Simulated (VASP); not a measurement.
Computed with PBE GGA, VASP's PBE PAW potentials (set 64) (plane waves; VASP).

VASP ran on this input.

INCAR:
```
# general
SYSTEM  = Cu16CO
PREC    = Normal
ENCUT   = 400
LREAL   = F
LASPH   = T   # aspherical one-centre terms

# electronic loop
EDIFF   = 1E-6   # SCF stop (eV)
NELM    = 100
NELMIN  = 4
ALGO    = Normal
LMAXMIX = 4

# smearing
ISMEAR  = 1   # Methfessel-Paxton
SIGMA   = 0.1   # width (eV)

# functional
GGA     = PE   # PBE

# output
LWAVE   = F
LCHARG  = F
LORBIT  = 11   # lm-projected
LVHAR   = T

# other
LDIPOL  = T
IDIPOL  = 3
DIPOL   = 0.5 0.5 0.5
```

### KPOINTS
```
Automatic mesh
0
Gamma
6 6 1
0 0 0
```

**POSCAR**
```
Cu16CO
1
    5.1357214723     0.0000000000     0.0000000000
    2.5678602332     4.4476652414     0.0000000000
    0.0000000000     0.0000000000    20.3733409520
Cu C O
16 1 1
Direct
  0.0011862325   0.9998486259   0.3463721643
  0.4989651416   0.9998486259   0.3463721643
  0.0005954352   0.4988091295   0.3459712225
  0.4995007624   0.5009984752   0.3460892330
  0.1655887341   0.1688235317   0.4488410725
  0.6670990982   0.1658028035   0.4488480256
  0.1662217330   0.6660436380   0.4487624771
  0.6677356289   0.6660436380   0.4487624771
  0.8334322283   0.3331377575   0.5513225534
  0.3334290143   0.3331377575   0.5513225534
  0.8324146691   0.8351696618   0.5528158756
  0.3329977371   0.8340035259   0.5493520753
  0.0000351191   0.9992453056   0.6560192948
  0.5007195753   0.9992453056   0.6560192948
  0.9980647338   0.5038705323   0.6526634099
  0.5024352254   0.4951295492   0.6526781028
  0.2495002570   0.0009994859   0.7303207100
  0.2500786746   0.9998426509   0.7875312936
```

POTCAR, in this order: Cu C O (PBE.64 set). Program: vasp_std. Read from the step before: WAVECAR.

The resulting files:

**OSZICAR**
```
       N       E                     dE             d eps       ncg     rms          rms(c)
DAV:   1    -0.715106914215E+02   -0.71511E+02   -0.15260E-02  4720   0.210E+00    0.187E-01
DAV:   2    -0.715611733008E+02   -0.50482E-01   -0.53320E-01  3716   0.131E+01    0.104E+00
DAV:   3    -0.715084537433E+02    0.52720E-01   -0.34339E-01  3604   0.103E+01    0.469E-02
DAV:   4    -0.715086204752E+02   -0.16673E-03   -0.70178E-04  3484   0.510E-01    0.196E-02
DAV:   5    -0.715086505370E+02   -0.30062E-04   -0.27399E-04  3308   0.208E-01    0.106E-02
DAV:   6    -0.715086553222E+02   -0.47852E-05   -0.50281E-05  3204   0.925E-02    0.586E-03
DAV:   7    -0.715086554699E+02   -0.14775E-06   -0.78879E-06  3046   0.388E-02
   1 F= -.71508655E+02 E0= -.71511563E+02  d E =0.872198E-02
```

File OUTCAR:
```
------------------------ aborting loop because EDIFF is reached ----------------------------------------
  FORCE on cell =-STRESS in cart. coord.  units (eV):
  Direction    XX          YY          ZZ          XY          YZ          ZX
  --------------------------------------------------------------------------------------
  Total       -4.6584696     -4.8694760     -1.9325173      0.0000006     -0.0210185      0.0000000
  in kB      -16.0382891    -16.7647471     -6.6533163      0.0000019     -0.0723630      0.0000000
  external PRESSURE =     -13.1521175 kB  Pullay stress =       0.0000000 kB
  volume of cell :      465.37
      direct lattice vectors                 reciprocal lattice vectors
     5.135721472  0.000000000  0.000000000     0.194714609 -0.112418511  0.000000000
     2.567860233  4.447665241  0.000000000     0.000000000  0.224837065  0.000000000
     0.000000000  0.000000000 20.373340952     0.000000000  0.000000000  0.049083751
 POSITION                                       TOTAL-FORCE (eV/Angst)
 -----------------------------------------------------------------------------------
      2.57356      4.44699      7.05676        -0.011332     -0.001781      0.043335
      5.13002      4.44699      7.05676         0.011332     -0.001781      0.043335
      1.28393      2.21854      7.04859        -0.000000      0.002685      0.017126
      3.85179      2.22827      7.05099         0.000000     -0.007614      0.036147
      1.28393      0.75087      9.14439        -0.000000      0.008183     -0.002802
      3.85179      0.73744      9.14453         0.000000     -0.013724      0.036274
      2.56398      2.96234      9.14279        -0.011094      0.006409      0.012615
      5.13961      2.96234      9.14279         0.011094      0.006409      0.012615
      5.13573      1.48169     11.23228         0.012168     -0.010229     -0.021537
      2.56785      1.48169     11.23228        -0.012168     -0.010229     -0.021537
      6.41965      3.71456     11.26271        -0.000000      0.033960      0.034045
      3.85179      3.70937     11.19214        -0.000000      0.020897      0.040612
      2.56610      4.44431     13.36530         0.016616     -0.011965     -0.043799
      5.13748      4.44431     13.36530        -0.016616     -0.011965     -0.043799
      6.41965      2.24105     13.29693         0.000000     -0.005689     -0.058853
      3.85179      2.20217     13.29723         0.000000     -0.016605     -0.122721
      1.28393      0.00445     14.87907        -0.000000      0.011270     -0.763574
      3.85179      4.44697     16.04464        -0.000000      0.001769      0.802518
 -----------------------------------------------------------------------------------
    total drift:                               -0.000008     -0.005499     -0.027797
  FREE ENERGIE OF THE ION-ELECTRON SYSTEM (eV)
  ---------------------------------------------------
  free  energy   TOTEN  =       -71.5086554699 eV

  energy  without entropy=      -71.5173774510  energy(sigma->0) =      -71.51156280

 total charge

# of ion       s       p       d       tot
------------------------------------------
    1        0.446   0.287   9.183   9.916
    2        0.446   0.287   9.183   9.916
    3        0.446   0.284   9.187   9.917
    4        0.446   0.283   9.187   9.916
    5        0.443   0.367   9.183   9.994
    6        0.439   0.369   9.176   9.984
    7        0.438   0.372   9.174   9.985
    8        0.438   0.372   9.174   9.985
    9        0.443   0.375   9.173   9.991
   10        0.443   0.375   9.173   9.991
   11        0.439   0.377   9.171   9.987
   12        0.444   0.372   9.175   9.991
   13        0.448   0.393   9.156   9.996
   14        0.448   0.393   9.156   9.996
   15        0.441   0.298   9.199   9.938
   16        0.439   0.292   9.198   9.929
   17        0.948   1.561   0.000   2.509
   18        1.643   3.528   0.000   5.171
--------------------------------------------------
tot          9.678  10.586 146.846 167.110
```
(Selected blocks of OUTCAR.)

This is a single-point run at fixed ions: the SCF loop converged, but forces of about 0.8 eV/Å remain on C and O, so the geometry is not relaxed at these settings.  At this cut-off the stress carries a Pulay error, which pulls relaxed volumes low.

The cell is a thin slab with vacuum, built from Cu (fcc): (111) face, CO adsorbed.
